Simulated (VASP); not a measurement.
Data:

```yaml
crystal:
  lattice:
    - [2.59101, 1.49592, 4.54530]
    - [-2.59101, 1.49592, 4.54530]
    - [0.00000, -2.99184, 4.54530]
  atoms:
    - { symbol: Li, position: [0.25000, 0.25000, 0.25000] }
    - { symbol: Li, position: [0.75000, 0.75000, 0.75000] }
    - { symbol: Nb, position: [0.00000, 0.00000, 0.00000] }
    - { symbol: Nb, position: [0.50000, 0.50000, 0.50000] }
    - { symbol: O, position: [0.13008, 0.36992, 0.75000] }
    - { symbol: O, position: [0.75000, 0.13008, 0.36992] }
    - { symbol: O, position: [0.36992, 0.75000, 0.13008] }
    - { symbol: O, position: [0.86992, 0.63008, 0.25000] }
    - { symbol: O, position: [0.25000, 0.86992, 0.63008] }
    - { symbol: O, position: [0.63008, 0.25000, 0.86992] }
```

Computed with PBEsol GGA, VASP's PBE PAW potentials (set 64) (plane waves; VASP). Settings: 520 eV cut-off, 6×6×6 Γ-centred mesh, tetrahedra with Blöchl corrections, potentials Li_sv Nb_sv O.

Question: Tabulate the total density of states (states/eV per cell) against energy (eV; zero at the valence-band maximum or, without a gap, the Fermi level).

Answer: 
```
E (eV) | DOS (states/eV)
   -10.00 |  0.00
    -9.77 |  0.00
    -9.43 |  0.00
    -9.20 |  0.00
    -8.86 |  0.00
    -8.63 |  0.00
    -8.41 |  0.00
    -8.07 |  0.00
    -7.84 |  0.00
    -7.50 |  0.00
    -7.27 |  0.00
    -7.05 |  0.00
    -6.71 |  0.00
    -6.48 |  0.00
    -6.25 |  0.00
    -5.91 |  0.00
    -5.69 |  0.00
    -5.35 |  0.00
    -5.12 |  0.00
    -4.89 | ####### 3.27
    -4.55 | ############## 6.23
    -4.33 | ################ 7.33
    -3.99 | ################ 7.45
    -3.76 | ########### 5.20
    -3.53 | ######### 3.99
    -3.19 | ############# 5.98
    -2.96 | ########### 5.18
    -2.62 | ############### 6.90
    -2.40 | ############## 6.38
    -2.17 | ############# 5.84
    -1.83 | ############### 6.88
    -1.60 | ################# 7.74
    -1.38 | ############## 6.19
    -1.04 | ################# 7.94
    -0.81 | ###################### 10.3
    -0.47 | ############################# 13.2
    -0.24 | ############################## 13.7
    -0.02 | ##### 2.16
     0.32 |  0.00
     0.55 |  0.00
     0.89 |  0.00
     1.12 |  0.00
     1.35 |  0.00
     1.69 |  0.00
     1.91 |  0.00
     2.25 |  0.00
     2.48 |  0.01
     2.71 | ## 0.78
     3.05 | ##### 2.26
     3.27 | ###### 2.68
     3.50 | ######## 3.56
     3.84 | ############# 6.13
     4.07 | ###### 2.72
     4.41 | ################## 8.35
     4.63 | ###### 2.66
     4.86 | ############ 5.26
     5.20 | ######### 4.32
     5.43 | ####### 3.36
     5.77 |  0.01
     6.00 |  0.00
```
Within 2 eV below the valence-band maximum the largest weight inside VASP's projection spheres is O p.

The structure comes from a measured LiNbO3 entry (R-3c) of the Crystallography Open Database, whose conditions weren't checked. It was relaxed first, which changed the volume by -5 % and kept the symmetry. This is the centrosymmetric, paraelectric high-temperature phase; at room temperature LiNbO3 is ferroelectric (R3c), with Li and Nb shifted off these sites, and its density of states and gap differ.
